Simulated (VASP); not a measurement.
Data:

```
CELL_PARAMETERS angstrom
      4.18561     0.00000     0.00000
      0.00000     5.91934     0.00000
      0.00000     0.00000    27.50465
ATOMIC_POSITIONS crystal
  Pb 0.00000 0.00000 0.31092
  Pb 0.50000 0.50000 0.38461
  Pb 0.00000 0.00000 0.46216
  Pb 0.50000 0.50000 0.53784
  Pb 0.00000 0.00000 0.61539
  Pb 0.50000 0.50000 0.68908
  F  0.50000 0.24587 0.31030
  F  0.00000 0.24679 0.38520
  F  0.00000 0.75321 0.38520
  F  0.50000 0.75413 0.31030
  F  0.50000 0.24962 0.46207
  F  0.00000 0.25038 0.53793
  F  0.00000 0.74962 0.53793
  F  0.50000 0.75038 0.46207
  F  0.50000 0.25321 0.61480
  F  0.00000 0.25413 0.68970
  F  0.00000 0.74587 0.68970
  F  0.50000 0.74679 0.61480
```

Method: r2SCAN meta-GGA, VASP's PBE PAW potentials (set 64) (plane waves; VASP). Run with PREC = Normal, LREAL = Auto, EDIFF = 1E-5, 450 eV cut-off, 5×4×1 Γ-centred mesh, Gaussian smearing of 0.050 eV, potentials Pb_d F.

The cell is held fixed and only the ions move. At this cut-off the pressures carry a Pulay error.

**Question.** The ions are relaxed. Give the cell that the relaxation ends in.

**Answer.** 
```
CELL_PARAMETERS angstrom
      4.18561     0.00000     0.00000
      0.00000     5.91934     0.00000
      0.00000     0.00000    27.50465
ATOMIC_POSITIONS crystal
  Pb 0.00000 0.00000 0.31310
  Pb 0.50000 0.50000 0.38044
  Pb 0.00000 0.00000 0.46442
  Pb 0.50000 0.50000 0.53558
  Pb 0.00000 0.00000 0.61956
  Pb 0.50000 0.50000 0.68690
  F  0.50000 0.23611 0.31462
  F  0.00000 0.24026 0.38138
  F  0.00000 0.75974 0.38138
  F  0.50000 0.76389 0.31462
  F  0.50000 0.24880 0.46333
  F  0.00000 0.25120 0.53667
  F  0.00000 0.74880 0.53667
  F  0.50000 0.75120 0.46333
  F  0.50000 0.25974 0.61862
  F  0.00000 0.26389 0.68538
  F  0.00000 0.73611 0.68538
  F  0.50000 0.74026 0.61862
```

**Question.** How much energy does the relaxation gain?

**Answer.** The energy (σ→0) changes by -20.0 meV/atom, in 13 ionic steps. At least one step hit the limit of 100 electronic iterations before reaching self-consistency, so the gain is less certain than its digits suggest.

| step | E(σ→0) (eV) | max force (eV/Å) | pressure (GPa) | volume (Å³) |
|---|---|---|---|---|
| 1 | -419.8063 | 0.609 | -0.64 | 681.46 |
| 2 | -419.9382 | 0.451 | -1.64 | 681.46 |
| 3 | -420.1144 | 0.285 | -1.11 | 681.46 |
| 4 | -420.1148 | 0.339 | -1.06 | 681.46 |
| 5 | -420.1445 | 0.237 | -1.03 | 681.46 |
| 6 | -420.1452 | 0.263 | -1.02 | 681.46 |
| 7 | -420.1575 | 0.080 | -1.02 | 681.46 |
| 8 | -420.1584 | 0.078 | -1.02 | 681.46 |
| 9 | -420.1616 | 0.064 | -1.03 | 681.46 |
| 10 | -420.1632 | 0.046 | -1.03 | 681.46 |
| 11 | -420.1653 | 0.051 | -1.01 | 681.46 |
| 12 | -420.1655 | 0.055 | -0.97 | 681.46 |
| 13 | -420.1659 | 0.027 | -1.00 | 681.46 |

The cell is a thin slab with vacuum, built from PbF2 (fluorite, the β form): (110) face.
